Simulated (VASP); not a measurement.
# Si2Ni6B (P1) in VASP: single point with PBEsol

Aim: the single point of Si2Ni6B with PBEsol.

All numbers are computed with VASP 6.6.1; they aren't measurements. Logs are shortened: lines on timing, memory, paths and dates and some standing lists are left out, and cuts for length are marked.

## Step 1: The cell of the first run

The typed cell holds 9 atoms: a = 6.216 Å, b = 6.261 Å, c = 2.956 Å, α = 90.67°, β = 90.82°, γ = 117.54°.

## Step 2: Single point, PBEsol

POSCAR reads:

```
Si2Ni6B
1.0
    6.2149500000      0.1206450000     -0.0439850000
   -3.0029930000      5.4939970000     -0.0355380000
   -0.0208580000     -0.0315020000      2.9562320000
B Si Ni
1 2 6
Direct
    0.0149230000      0.0094920000      0.5077820000
    0.3355320000      0.6690460000      0.9546430000
    0.6406060000      0.3055450000      0.0116980000
    0.6224090000      0.9823780000      0.4984200000
    0.3985270000      0.4089440000      0.4414400000
    0.9589090000      0.6021880000      0.5255710000
    0.2484410000      0.9990880000      0.9957790000
    0.7508840000      0.7173130000      0.9898400000
    0.9858770000      0.2383820000      0.0267820000
```

INCAR.step1 reads:

```
SYSTEM = Si2Ni6B
ALGO     = Normal         ! electronic algorithm
EDIFF    = 1E-7           ! SCF threshold, eV
ENCUT    = 520            ! plane-wave cutoff, eV
GGA      = PS             ! functional
ISIF     = 2              ! what is computed and relaxed
ISMEAR   = 1              ! smearing method
LASPH    = .True.         ! aspherical terms in the spheres
LCHARG   = .True.         ! write CHGCAR
LMAXMIX  = 4              ! l up to which the mixer works
LREAL    = .False.        ! projectors in reciprocal space
LWAVE    = .False.        ! write WAVECAR
NBANDS   = 46             ! bands
NELM     = 60             ! most SCF steps
PREC     = Accurate       ! precision mode
SIGMA    = 0.0357         ! smearing width, eV
```

KPOINTS.step1 reads:

```
Automatic mesh
0
Gamma
  3 3 6
  0.5 0.5 0.5
```

INCAR.step2 reads:

```
SYSTEM = Si2Ni6B
ALGO     = Normal         ! electronic algorithm
EDIFF    = 1E-7           ! SCF threshold, eV
ENCUT    = 520            ! plane-wave cutoff, eV
GGA      = PS             ! functional
ICHARG   = 11             ! starting density
ISIF     = 2              ! what is computed and relaxed
ISMEAR   = -5             ! smearing method
LASPH    = .True.         ! aspherical terms in the spheres
LCHARG   = .False.        ! write CHGCAR
LMAXMIX  = 4              ! l up to which the mixer works
LORBIT   = 11             ! projections on sites
LREAL    = .False.        ! projectors in reciprocal space
LWAVE    = .False.        ! write WAVECAR
NBANDS   = 46             ! bands
NEDOS    = 2001           ! points of the DOS
NELM     = 60             ! most SCF steps
PREC     = Accurate       ! precision mode
SIGMA    = 0.0357         ! smearing width, eV
```

KPOINTS.step2 reads:

```
k-points
0
Gamma
  5 5 9
  0 0 0
```

Potentials or basis: VASP PAW PBE potentials, release 64 (B, Si, Ni).

On the command line:

```
$ cat potpaw_PBE.64/B/POTCAR potpaw_PBE.64/Si/POTCAR potpaw_PBE.64/Ni/POTCAR > POTCAR
$ cp INCAR.step1 INCAR
$ cp KPOINTS.step1 KPOINTS
$ mpirun -np 1 vasp_std > vasp.out
$ cp INCAR.step2 INCAR
$ cp KPOINTS.step2 KPOINTS
$ mpirun -np 1 vasp_std > vasp.out
```

OUTCAR:

```text
SYSTEM = Si2Ni6B
   EDIFF = 1E-7
   ENCUT = 520
   GGA = PS
   ICHARG = 11
   ISIF = 2
   ISMEAR = -5
   LASPH = .True.
   LORBIT = 11
   LREAL = .False.
   NELM = 60
   PREC = Accurate

 ion  position               nearest neighbor table
   1  0.015  0.009  0.508-   7 2.05   9 2.09   7 2.13   9 2.15   8 2.33   8 2.34   4 2.37   6 2.41
                             5 2.55
   2  0.336  0.669  0.955-   5 2.35   7 2.37   5 2.38   4 2.40   8 2.46   4 2.49   6 2.50   9 2.58
                             6 2.78
   3  0.641  0.306  0.012-   5 2.29   7 2.30   8 2.34   9 2.37   4 2.46   4 2.47   6 2.47   6 2.48
                             5 2.53
   4  0.622  0.982  0.498-   1 2.37   2 2.40   3 2.46   3 2.47   2 2.49   9 2.53   9 2.57   8 2.60
                             8 2.62   7 2.78   7 2.81
   5  0.399  0.409  0.441-   3 2.29   2 2.35   2 2.38   3 2.53   1 2.55   8 2.56   9 2.56   7 2.62
                             8 2.66   7 2.84   9 2.89
   6  0.959  0.602  0.526-   8 2.23   8 2.35   1 2.41   3 2.47   3 2.48   2 2.50   7 2.66   9 2.77
                             2 2.78   9 2.80   7 2.81
   7  0.248  0.999  0.996-   1 2.05   1 2.13   3 2.30   2 2.37   5 2.62   6 2.66   9 2.68   8 2.76
                             4 2.78   4 2.81   6 2.81   5 2.84
   8  0.751  0.717  0.990-   6 2.23   1 2.33   1 2.34   3 2.34   6 2.35   2 2.46   5 2.56   4 2.60
                             4 2.62   5 2.66   7 2.76   9 2.89
   9  0.986  0.238  0.027-   1 2.09   1 2.15   3 2.37   4 2.53   5 2.56   4 2.57   2 2.58   7 2.68
                             6 2.77   6 2.80   5 2.89   8 2.89

  LATTYP: Found a triclinic cell.
 ALAT       =     6.9216870898
 B/A-ratio  =     1.5414948351
 C/A-ratio  =     0.4271319087
 COS(alpha) =     0.0015206242
 COS(beta)  =     0.4400064509
 COS(gamma) =     0.7675978758

  Lattice vectors:

 A1 = (   6.2358080000,   0.1521470000,  -3.0002170000)
 A2 = (   9.2179430000,  -5.3733520000,  -0.0084470000)
 A3 = (   0.0208580000,   0.0315020000,  -2.9562320000)

Analysis of symmetry for initial positions (statically):
=====================================================================
 Subroutine PRICEL returns:
 Original cell was already a primitive cell.

 Routine SETGRP: Setting up the symmetry group for a
 triclinic supercell.

 Subroutine GETGRP returns: Found  1 space group operations
 (whereof  1 operations were pure point group operations)
 out of a pool of  2 trial point group operations.

The static configuration has the point symmetry C_1 .

Analysis of symmetry for dynamics (positions and initial velocities):
=====================================================================
 Subroutine PRICEL returns:
 Original cell was already a primitive cell.

 Routine SETGRP: Setting up the symmetry group for a
 triclinic supercell.

[... 146 lines left out ...]
   LHFCALC =     F    Hartree Fock is set to
   AEXX    =    0.0000 exact exchange contribution
   IVDW    =     0    specifies the selected vdW correction
   LEPSILON=     F    determine dielectric tensor
   LRPA    =     F    only Hartree local field effects (RPA)
 non-spin polarized calculation
 Fermi weights with tetrahedron method with Bloechl corrections
  energy-cutoff  :      520.00
  volume of cell :      102.00
 maximum number of plane-waves:      2772
 NGX is ok and might be reduce to    48

 number of electron      70.9999998 magnetization

 Free energy of the ion-electron system (eV)
  ---------------------------------------------------
  ext. energy  EPLUGINS =         0.00000000
  ---------------------------------------------------
  free energy    TOTEN  =       -58.49029717 eV

  energy without entropy =      -58.49029717  energy(sigma->0) =      -58.49029717

 E-fermi :   8.9757     XC(G=0): -12.6464

 val. band max:        9.0857689879   @ k =  -0.4000   0.4000   0.3333
 cond. band min:       8.9546809620   @ k =   0.0000   0.2000   0.1111
 fundamental gap:     -0.1310880259
 Fermi energy:         8.9757265817

 k-point     1 :       0.0000    0.0000    0.0000
  band No.  band energies     occupation
      1      -2.5659      2.00000
      2       0.0599      2.00000
      3       0.6617      2.00000
      4       2.9151      2.00000
      5       3.1851      2.00000
      6       3.5005      2.00000
[... 1165 lines left out ...]
     45      15.3059      0.00000
     46      16.4408      0.00000

 [... further k-points ...]

------------------------ aborting loop because EDIFF is reached ----------------------------------------

  FORCE on cell =-STRESS in cart. coord.  units (eV):
  Direction    XX          YY          ZZ          XY          YZ          ZX
  --------------------------------------------------------------------------------------
  -------------------------------------------------------------------------------------
  Total      -11.0159205    -15.5943188    -11.5118718     -1.9539663      0.9587444     -0.6297204
  in kB     -173.0419494   -244.9610390   -180.8325269    -30.6935898     15.0602931     -9.8918697
  external PRESSURE =    -199.6118384 kB  Pullay stress =       0.0000000 kB

 VOLUME and BASIS-vectors are now :
 -----------------------------------------------------------------------------
  energy-cutoff  :      520.00
  volume of cell :      102.00
      direct lattice vectors                 reciprocal lattice vectors
     6.214950000  0.120645000 -0.043985000     0.159227112  0.087046060  0.002051018
    -3.002993000  5.493997000 -0.035538000    -0.003483191  0.180125206  0.001894862
    -0.020858000 -0.031502000  2.956232000     0.002327226  0.003460490  0.338321740

 POSITION                                       TOTAL-FORCE (eV/Angst)
 -----------------------------------------------------------------------------------
      0.05365      0.03795      1.50013        -0.634101     -0.483950     -0.160612
      0.05626      3.68614      2.78361        -0.348361     -0.138642      0.211048
      3.06354      1.75558     -0.00445         0.935554      0.299413     -0.327333
      0.90777      5.45657      1.41116        -0.216478     -0.015893      0.005483
      1.23956      2.28091      1.27294        -0.580942     -0.703373      0.743302
      4.14024      3.40755      1.49013         1.930418     -0.480888     -0.519256
     -1.47698      5.48759      2.89732        -0.483729     -0.189662      0.066073
      2.49197      4.00032      2.86768        -1.338242      1.732567      0.411104
      5.41076      1.42777      0.02734         0.735882     -0.019571     -0.429809
 -----------------------------------------------------------------------------------
    total drift:                               -0.016998     -0.000949      0.004567

  FREE ENERGIE OF THE ION-ELECTRON SYSTEM (eV)
  ---------------------------------------------------
  free  energy   TOTEN  =       -58.4902971668 eV

  energy  without entropy=      -58.4902971668  energy(sigma->0) =      -58.49029717

 total charge

# of ion       s       p       d       tot
------------------------------------------
    1        0.675   0.957   0.000   1.633
    2        0.742   0.824   0.000   1.566
    3        0.738   0.857   0.000   1.595
    4        0.425   0.479   8.426   9.330
    5        0.436   0.499   8.453   9.387
    6        0.439   0.470   8.401   9.310
    7        0.453   0.543   8.408   9.404
    8        0.461   0.539   8.420   9.420
    9        0.439   0.509   8.392   9.339
--------------------------------------------------
tot          4.807   5.676  50.501  60.984
```

OUTCAR.step1:

```text
SYSTEM = Si2Ni6B
   EDIFF = 1E-7
   ENCUT = 520
   GGA = PS
   ISIF = 2
   ISMEAR = 1
   LASPH = .True.
   LREAL = .False.
[... 1438 lines left out ...]
     -1.47698      5.48759      2.89732        -0.485397     -0.233177      0.073497
      2.49197      4.00032      2.86768        -1.356642      1.703499      0.396243
      5.41076      1.42777      0.02734         0.726709     -0.043968     -0.442984
 -----------------------------------------------------------------------------------
    total drift:                                0.000371     -0.000207     -0.000124

  FREE ENERGIE OF THE ION-ELECTRON SYSTEM (eV)
  ---------------------------------------------------
  free  energy   TOTEN  =       -58.5020088455 eV

  energy  without entropy=      -58.5009220509  energy(sigma->0) =      -58.50164658
```

It took 7.2 min on 1 thread of Intel Xeon Platinum 8488C (Sapphire Rapids), shared host; peak memory 0.52 GiB.

Results:

| Quantity | Value |
| --- | --- |
| Valence electrons inside the program's atomic spheres | B 1.63; Si 1.57, 1.59; Ni 9.33, 9.39, 9.31, 9.40, 9.42, 9.34 |

Caveat: the k points lie up to 0.38 Å⁻¹ apart; the PAW data sets were made with another functional, which shifts forces and pressure a little.
